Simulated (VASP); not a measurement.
All values below come from PBE GGA, VASP's PBE PAW potentials (set 64) (plane waves; VASP).

A VASP calculation is set up with these files.

File KPOINTS:
```
Automatic mesh
0
Gamma
5 5 5
0 0 0
```

### POSCAR
```
FeO
4.24340
  1.0000000000   0.5000000000   0.5000000000
  0.5000000000   1.0000000000   0.5000000000
  0.5000000000   0.5000000000   1.0000000000
Fe O
2 2
Cart
  0.0000000000   0.0000000000   0.0000000000
  1.0000000000   1.0000000000   1.0000000000
  0.5000000000   0.5000000000   0.5000000000
  1.5000000000   1.5000000000   1.5000000000
```

**INCAR**
```
SYSTEM  =  FeO
PREC  =  Accurate; ENCUT  =  400; LREAL  =  .False.
LASPH  =  .True.
EDIFF  =  1E-6; NELM  =  100; ALGO  =  Normal
LMAXMIX  =  4
ISMEAR  =  -1; SIGMA  =  0.02
GGA  =  PE
MAGMOM  =  4.0 -4.0 0.0 0.0
ISPIN  =  2
ISIF  =  2
LWAVE  =  .False.; LCHARG  =  .False.; LORBIT  =  11
```

POTCAR, in this order: Fe O (PBE.64 set). Program: vasp_std.

Output

### OSZICAR
```
       N       E                     dE             d eps       ncg     rms          rms(c)
DAV:   1     0.227865069814E+03    0.22787E+03   -0.12067E+04  1416   0.156E+03
DAV:   2     0.141801714745E+01   -0.22645E+03   -0.21864E+03  1380   0.382E+02
DAV:   3    -0.332100118141E+02   -0.34628E+02   -0.33076E+02  1908   0.153E+02
DAV:   4    -0.349777916883E+02   -0.17678E+01   -0.17289E+01  1850   0.353E+01
DAV:   5    -0.350349982495E+02   -0.57207E-01   -0.56590E-01  1904   0.532E+00    0.226E+01
DAV:   6    -0.311446059113E+02    0.38904E+01   -0.69616E+01  2132   0.109E+02    0.261E+01
DAV:   7    -0.297349007728E+02    0.14097E+01   -0.96806E+00  2114   0.698E+01    0.132E+01
DAV:   8    -0.298266110609E+02   -0.91710E-01   -0.14574E+00  1516   0.970E+00    0.819E+00
DAV:   9    -0.297807996610E+02    0.45811E-01   -0.30107E-01  2378   0.841E+00    0.143E+00
DAV:  10    -0.297869761003E+02   -0.61764E-02   -0.46945E-02  2050   0.381E+00    0.439E-01
DAV:  11    -0.297865013678E+02    0.47473E-03   -0.12453E-02  2110   0.155E+00    0.172E-01
DAV:  12    -0.297867244779E+02   -0.22311E-03   -0.13789E-03  2020   0.420E-01    0.924E-02
DAV:  13    -0.297867042902E+02    0.20188E-04   -0.79250E-05  2086   0.145E-01    0.413E-02
DAV:  14    -0.297867115184E+02   -0.72282E-05   -0.80181E-05  2190   0.957E-02    0.251E-02
DAV:  15    -0.297867223678E+02   -0.10849E-04   -0.46143E-05  2196   0.954E-02    0.196E-02
DAV:  16    -0.297867239034E+02   -0.15356E-05   -0.81284E-06  1418   0.430E-02    0.856E-03
DAV:  17    -0.297867247357E+02   -0.83228E-06   -0.44800E-06   996   0.339E-02
   1 F= -.29786725E+02 E0= -.29782422E+02  d E =-.860627E-02  mag=    -0.0000
```

OUTCAR:
```
------------------------ aborting loop because EDIFF is reached ----------------------------------------
  FORCE on cell =-STRESS in cart. coord.  units (eV):
  Direction    XX          YY          ZZ          XY          YZ          ZX
  --------------------------------------------------------------------------------------
  Total        0.4689427      0.4689427      0.4689427      0.9330513      0.9330513      0.9330513
  in kB       19.6661082     19.6661082     19.6661082     39.1294908     39.1294908     39.1294908
  external PRESSURE =      19.6661082 kB  Pullay stress =       0.0000000 kB
  volume of cell :       38.20
      direct lattice vectors                 reciprocal lattice vectors
     4.243400000  2.121700000  2.121700000     0.353490126 -0.117830042 -0.117830042
     2.121700000  4.243400000  2.121700000    -0.117830042  0.353490126 -0.117830042
     2.121700000  2.121700000  4.243400000    -0.117830042 -0.117830042  0.353490126
 POSITION                                       TOTAL-FORCE (eV/Angst)
 -----------------------------------------------------------------------------------
      0.00000      0.00000      0.00000         0.000000      0.000000      0.000000
      4.24340      4.24340      4.24340         0.000000      0.000000      0.000000
      2.12170      2.12170      2.12170        -0.000000     -0.000000     -0.000000
      6.36510      6.36510      6.36510        -0.000000      0.000000      0.000000
 -----------------------------------------------------------------------------------
    total drift:                                0.000000     -0.000000      0.000000
  FREE ENERGIE OF THE ION-ELECTRON SYSTEM (eV)
  ---------------------------------------------------
  free  energy   TOTEN  =       -29.7867247357 eV

  energy  without entropy=      -29.7781184681  energy(sigma->0) =      -29.78242160

 total charge

# of ion       s       p       d       tot
------------------------------------------
    1        0.297   0.385   6.157   6.839
    2        0.297   0.385   6.157   6.839
    3        1.587   3.460   0.000   5.047
    4        1.587   3.460   0.000   5.047
--------------------------------------------------
tot          3.768   7.690  12.313  23.771

 magnetization (x)

# of ion       s       p       d       tot
------------------------------------------
    1        0.003   0.002   3.398   3.403
    2       -0.003  -0.002  -3.398  -3.403
    3        0.000   0.000   0.000   0.000
    4        0.000   0.000   0.000   0.000
--------------------------------------------------
tot          0.000   0.000   0.000   0.000
```
(Selected blocks of OUTCAR.)

### OUTCAR
```
 val. band max:        6.7094768161   @ k =  -0.4000   0.4000   0.2000

 cond. band min:       6.7298055576   @ k =  -0.2000   0.2000   0.0000


 Fermi energy:         6.7146671506

 spin component 1

 k-point     1 :       0.0000    0.0000    0.0000
  band No.  band energies     occupation
      1     -14.2264      1.00000
      2     -12.9432      1.00000
      3      -2.0932      1.00000
      4       0.3923      1.00000
      5       0.3924      1.00000
      6       2.9160      1.00000
      7       2.9188      1.00000
      8       2.9188      1.00000
      9       3.4815      1.00000
     10       3.4815      1.00000
     11       3.4942      1.00000
     12       4.5817      1.00000
     13       4.5818      1.00000
     14       6.6046      0.99595
     15       6.6047      0.99592
     16       6.9729      0.00000
     17       7.4577      0.00000
     18       8.7953      0.00000

 k-point     2 :       0.2000   -0.0000   -0.0000
  band No.  band energies     occupation
      1     -13.8655      1.00000
      2     -12.9152      1.00000
      3      -1.4613      1.00000
      4       0.1345      1.00000
      5       0.5127      1.00000
      6       0.6714      1.00000
      7       1.9332      1.00000
      8       2.0205      1.00000
      9       3.3982      1.00000
     10       3.9795      1.00000
     11       3.9951      1.00000
     12       4.8978      1.00000
     13       5.1567      1.00000
     14       6.4301      1.00000
     15       6.8666      0.00050
     16       7.0680      0.00000
     17       8.1021      0.00000
     18       8.6614      0.00000

 k-point     3 :       0.4000    0.0000    0.0000
  band No.  band energies     occupation
      1     -13.1825      1.00000
      2     -12.8838      1.00000
      3      -1.0276      1.00000
      4      -0.7874      1.00000
      5      -0.1430      1.00000
      6       0.6319      1.00000
      7       0.7812      1.00000
...
```

At this cut-off the stress carries a Pulay error, which pulls relaxed volumes low.

The structure is a typed FeO crystal (Fm-3m). The cell was not relaxed at this level: it is a typed cell with a lattice constant of 4.33 Å, scaled by 0.98 in length before the run and held fixed. The k-mesh is coarse (spacing up to 0.49 per Å, 2π included), so the numbers may not be converged in it.
